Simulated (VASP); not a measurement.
# TcS2 (R-3m) in VASP: notebook, part 2 of 3

VASP 6.6.1.

## 3. Single point, LDA+U, collinear spin, ferromagnetic start

INCAR

```
SYSTEM = TcS2
  PREC = Accurate
  ENCUT = 520
  EDIFF = 1E-6
  ISMEAR = 0
  SIGMA = 0.05
  LREAL = .False.
  LASPH = .True.
  NELM = 80
  ALGO = Normal
  ISIF = 2
  LWAVE = .False.
  LCHARG = .False.
  ISPIN = 2
  MAGMOM = 0.5 0 0
  LORBIT = 11
  LMAXMIX = 4
  LDAU = .True.
  LDAUTYPE = 2
  LDAUL = 2 -1
  LDAUU = 6 0
  LDAUJ = 0 0
  LDAUPRINT = 1
  NBANDS = 24
```

KPOINTS

```
Automatic mesh
0
Gamma
  6 6 6
  0 0 0
```

POSCAR

```
TcS2
1.0
    1.8329162900      1.0582347200      5.5415962700
   -1.8329162900      1.0582347200      5.5415962700
    0.0000000000     -2.1164694300      5.5415962700
Tc S
1 2
Direct
    0.0000000000      0.0000000000      0.0000000000
    0.2520000000      0.2520000000      0.2520000000
    0.7480000000      0.7480000000      0.7480000000
```

Potentials or basis: VASP PAW LDA potentials, release 64 (Tc_pv, S).

Launch:

```
$ cat potpaw_LDA.64/Tc_pv/POTCAR potpaw_LDA.64/S/POTCAR > POTCAR
$ mpirun -np 1 vasp_std > vasp.out
```

OUTCAR:

```text
SYSTEM = TcS2
   PREC = Accurate
   ENCUT = 520
   EDIFF = 1E-6
   ISMEAR = 0
   LREAL = .False.
   LASPH = .True.
   NELM = 80
   ISIF = 2
   ISPIN = 2
   LORBIT = 11

 ion  position               nearest neighbor table
   1  0.000  0.000  0.000-   3 2.51   3 2.51   2 2.51   2 2.51   3 2.51   2 2.51
   2  0.252  0.252  0.252-   1 2.51   1 2.51   1 2.51
   3  0.748  0.748  0.748-   1 2.51   1 2.51   1 2.51

  LATTYP: Found a trigonal (rhomboedric) cell.
 ALAT       =     5.9320091089
 COS(alpha) =     0.8090535268

  Lattice vectors:

 A1 = (   1.8329162900,   1.0582347200,   5.5415962700)
 A2 = (  -1.8329162900,   1.0582347200,   5.5415962700)
 A3 = (   0.0000000000,  -2.1164694300,   5.5415962700)

Analysis of symmetry for initial positions (statically):
=====================================================================
 Subroutine PRICEL returns:
 Original cell was already a primitive cell.

 Routine SETGRP: Setting up the symmetry group for a
 trigonal (rhombohedral) supercell.

 Subroutine GETGRP returns: Found 12 space group operations
 (whereof 12 operations were pure point group operations)
 out of a pool of 12 trial point group operations.

The static configuration has the point symmetry D_3d.

Analysis of symmetry for dynamics (positions and initial velocities):
=====================================================================
 Subroutine PRICEL returns:
 Original cell was already a primitive cell.

 Routine SETGRP: Setting up the symmetry group for a
 trigonal (rhombohedral) supercell.

 Subroutine GETGRP returns: Found 12 space group operations
 (whereof 12 operations were pure point group operations)
 out of a pool of 12 trial point group operations.

The dynamic configuration has the point symmetry D_3d.

Analysis of structural, dynamic, and magnetic symmetry:
[... 187 lines left out ...]
  o =  0.9184  v = -0.0000 -0.0000  1.0000  0.0000  0.0000  0.0000  0.0000  0.0000  0.0000  0.0000      0.0000  0.0000  0.0000  0.0000  0.0000  0.0000  0.0000  0.0000  0.0000  0.0000

 number of electron      24.9999999 magnetization       2.9998312

 Free energy of the ion-electron system (eV)
  ---------------------------------------------------
  ext. energy  EPLUGINS =         0.00000000
  ---------------------------------------------------
  free energy    TOTEN  =       -16.20741763 eV

  energy without entropy =      -16.20741763  energy(sigma->0) =      -16.20741763

 E-fermi :   5.1925     XC(G=0): -10.1836

 val. band max:        4.8587408002   @ k =   0.0000   0.0000   0.0000
 cond. band min:       5.4812047235   @ k =   0.5000   0.5000   0.0000
 fundamental gap:      0.6224639233
 Fermi energy:         5.1925308151

 spin component 1

 k-point     1 :       0.0000    0.0000    0.0000
  band No.  band energies     occupation
      1     -35.8614      1.00000
      2     -35.8203      1.00000
      3     -35.8203      1.00000
      4      -8.7196      1.00000
      5      -6.8559      1.00000
      6      -1.7667      1.00000
[... 1289 lines left out ...]
     23      16.2926      0.00000
     24      18.3269      0.00000

 [... further k-points ...]

------------------------ aborting loop because EDIFF is reached ----------------------------------------

  FORCE on cell =-STRESS in cart. coord.  units (eV):
  Direction    XX          YY          ZZ          XY          YZ          ZX
  --------------------------------------------------------------------------------------
  -------------------------------------------------------------------------------------
  Total       -3.7535084     -3.7535085     -1.8694363      0.0000000     -0.0000000      0.0000000
  in kB      -93.2475026    -93.2475031    -46.4419546      0.0000000     -0.0000000      0.0000000
  external PRESSURE =     -77.6456534 kB  Pullay stress =       0.0000000 kB

 VOLUME and BASIS-vectors are now :
 -----------------------------------------------------------------------------
  energy-cutoff  :      520.00
  volume of cell :       64.49
      direct lattice vectors                 reciprocal lattice vectors
     1.832916290  1.058234720  5.541596270     0.272789326  0.157494991  0.060151140
    -1.832916290  1.058234720  5.541596270    -0.272789326  0.157494991  0.060151140
     0.000000000 -2.116469430  5.541596270     0.000000000 -0.314989981  0.060151140

 POSITION                                       TOTAL-FORCE (eV/Angst)
 -----------------------------------------------------------------------------------
      0.00000      0.00000      0.00000         0.000000      0.000000      0.000000
      0.00000      0.00000      4.18945        -0.000000      0.000000      0.709691
      0.00000      0.00000     12.43534        -0.000000     -0.000000     -0.709691
 -----------------------------------------------------------------------------------
    total drift:                               -0.000000      0.000000     -0.000000

  FREE ENERGIE OF THE ION-ELECTRON SYSTEM (eV)
  ---------------------------------------------------
  free  energy   TOTEN  =       -16.2074176296 eV

  energy  without entropy=      -16.2074176296  energy(sigma->0) =      -16.20741763

 total charge

# of ion       s       p       d       tot
------------------------------------------
    1        0.358   6.407   4.760  11.524
    2        1.353   2.317   0.000   3.670
    3        1.353   2.317   0.000   3.670
--------------------------------------------------
tot          3.063  11.041   4.760  18.864

 magnetization (x)

# of ion       s       p       d       tot
------------------------------------------
    1        0.044   0.048   3.018   3.109
    2        0.002  -0.078   0.000  -0.076
    3        0.002  -0.078   0.000  -0.076
--------------------------------------------------
tot          0.048  -0.109   3.018   2.957
```

OSZICAR:

```text
N       E                     dE             d eps       ncg     rms          rms(c)
DAV:   1     0.203850602013E+03    0.20385E+03   -0.12179E+04  3152   0.901E+02
DAV:   2    -0.732917516044E+01   -0.21118E+03   -0.20462E+03  3696   0.247E+02
DAV:   3    -0.152852288952E+02   -0.79561E+01   -0.79027E+01  3960   0.519E+01
DAV:   4    -0.153728797709E+02   -0.87651E-01   -0.87627E-01  3408   0.598E+00
DAV:   5    -0.153744107934E+02   -0.15310E-02   -0.15310E-02  3920   0.771E-01    0.143E+01
DAV:   6    -0.153961523972E+02   -0.21742E-01   -0.22969E+01  3256   0.220E+01    0.101E+01
DAV:   7    -0.148533446535E+02    0.54281E+00   -0.10370E+01  3096   0.144E+01    0.635E+00
DAV:   8    -0.158097468443E+02   -0.95640E+00   -0.28812E+00  3400   0.701E+00    0.390E+00
DAV:   9    -0.160967408355E+02   -0.28699E+00   -0.14331E+00  3344   0.565E+00    0.193E+00
DAV:  10    -0.161821529590E+02   -0.85412E-01   -0.28096E-01  3408   0.234E+00    0.111E+00
DAV:  11    -0.162014370357E+02   -0.19284E-01   -0.34309E-02  3512   0.950E-01    0.578E-01
DAV:  12    -0.162055743965E+02   -0.41374E-02   -0.61512E-03  3624   0.501E-01    0.235E-01
DAV:  13    -0.162070359731E+02   -0.14616E-02   -0.21857E-03  3520   0.244E-01    0.960E-02
DAV:  14    -0.162072751582E+02   -0.23919E-03   -0.27425E-04  3560   0.114E-01    0.616E-02
DAV:  15    -0.162073479674E+02   -0.72809E-04   -0.25898E-04  3488   0.904E-02    0.368E-02
DAV:  16    -0.162074132461E+02   -0.65279E-04   -0.88727E-05  3464   0.454E-02    0.131E-02
DAV:  17    -0.162074172103E+02   -0.39642E-05   -0.88948E-06  3568   0.140E-02    0.480E-03
DAV:  18    -0.162074176296E+02   -0.41931E-06   -0.59126E-07  1832   0.416E-03
   1 F= -.16207418E+02 E0= -.16207418E+02  d E =-.654146E-18  mag=     3.0000
```

stdout:

```text
POSCAR found type information on POSCAR TcS
 POSCAR found :  2 types and       3 ions
 scaLAPACK will be used
 LDA part: xc-table for (Slater(with rela. corr.)+CA(PZ))
 , standard interpolation
 POSCAR, INCAR and KPOINTS ok, starting setup
 FFT: planning ... GRIDC
 FFT: planning ... GRID_SOFT
 FFT: planning ... GRID
 WAVECAR not read
 entering main loop
```

It took 3.8 min on 1 thread of Intel Xeon Platinum 8375C at 2.90GHz (Ice Lake), shared host; peak memory 0.29 GiB.

Results:

| Property | Result |
| --- | --- |
| Free energy | -16.2074 eV |
| Pressure | -7.8 GPa |
| Largest force | 0.710 eV/Å |
| Band gap on the k mesh | 0.62 eV, indirect (least direct gap 1.17 eV) |
| Net moment | 3.00 μB per cell |
| Site moments | Tc +3.11; S -0.08 μB |
| Valence electrons inside the program's atomic spheres | Tc 11.52; S 3.67 |

Forces in eV/Å, atoms in the order of the input:
```
Tc   0.000  0.000  0.000
S    0.000  0.000  0.710
S    0.000  0.000 -0.710
```

Eigenvalues of the final occupation matrices:
| site | spin | trace | eigenvalues |
| --- | --- | --- | --- |
| site 1 d | 1 | 3.92 | 0.58 0.58 0.92 0.92 0.92 |
| site 1 d | 2 | 0.88 | 0.07 0.07 0.07 0.34 0.34 |

A k mesh can miss the band edges. The state reached can hang on the start; a lower one may exist.

## 4. Single point, LDA+U, collinear spin, ferromagnetic start

INCAR

```
  PREC = Accurate
  ENCUT = 520
  EDIFF = 1E-7
  ISMEAR = 0
  SIGMA = 0.05
  LREAL = False
  LASPH = True
  NELM = 100
  ALGO = Normal
  ISIF = 2
  LWAVE = False
  LCHARG = False
  ISPIN = 2
  MAGMOM = 0.5 0 0
  LORBIT = 11
  LMAXMIX = 4
  LDAU = True
  LDAUTYPE = 2
  LDAUL = 2 -1
  LDAUU = 6 0
  LDAUJ = 0 0
  LDAUPRINT = 1
  GGA = CA
```

KPOINTS

```
Automatic mesh
0
Gamma
  6 6 6
```

POSCAR is that of step 3.

Launch:

```
$ cat potpaw_LDA.64/Tc_pv/POTCAR potpaw_LDA.64/S/POTCAR > POTCAR
$ mpirun -np 1 vasp_std > vasp.out
```

It took 3.3 min on 1 thread of Intel Xeon Platinum 8375C at 2.90GHz (Ice Lake), shared host; peak memory 0.29 GiB.

It converged, with:

```yaml
Free_energy: -16.2074 eV
Pressure: -7.8 GPa
Largest_force: 0.710 eV/Å
Band_gap_on_the_k_mesh: 0.62 eV, indirect (least direct gap 1.17 eV)
Net_moment: 3.00 μB per cell
Site_moments: Tc +3.11; S -0.08 μB
Valence_electrons_inside_the_program's_atomic_spheres: Tc 11.52; S 3.67
```

Forces on the atoms (eV/Å):
```
Tc   0.000  0.000  0.000
S    0.000  0.000  0.710
S    0.000  0.000 -0.710
```

Stress tensor (GPa, compression positive):
```
-9.33  0.00  0.00
 0.00 -9.33  0.00
 0.00  0.00 -4.65
```

Levels at points of the mesh, in eV from the valence-band top:
Spin up:
| k point | band 11 | band 12 | band 13 | band 14 | band 15 | band 16 |
| --- | --- | --- | --- | --- | --- | --- |
| (0.00, 0.00, 0.00) | -2.49 | -0.59 | -0.59 | 0.00 | 2.11 | 2.11 |
| (0.50, 0.00, 0.00) | -3.49 | -2.44 | -2.17 | -1.89 | 1.59 | 1.74 |
| (0.50, 0.50, 0.00) | -3.22 | -2.81 | -2.22 | -1.46 | 2.30 | 2.42 |
| (0.50, 0.50, 0.50) | -2.20 | -1.50 | -0.82 | -0.82 | 2.30 | 2.30 |
Spin down:
```
           k point  band 8  band 9  band 10  band 11  band 12  band 13  band 14  band 15
(0.00, 0.00, 0.00)   -3.60   -0.59    -0.59    -0.03     1.17     1.17     2.29     3.49
(0.50, 0.00, 0.00)   -3.33   -3.26    -2.11    -1.81     1.19     2.11     2.43     3.59
(0.50, 0.50, 0.00)   -3.13   -2.15    -2.14    -1.42     0.62     2.22     2.52     3.98
(0.50, 0.50, 0.50)   -3.33   -2.23    -0.82    -0.82     1.15     1.15     2.07     3.73
```

Eigenvalues of the final occupation matrices:
```
    site  spin  trace               eigenvalues
site 1 d     1   3.92  0.58 0.58 0.92 0.92 0.92
site 1 d     2   0.88  0.07 0.07 0.07 0.34 0.34
```

A k mesh can miss the band edges. The state reached can hang on the start; a lower one may exist.

(Part 2 of 3 ends here.)
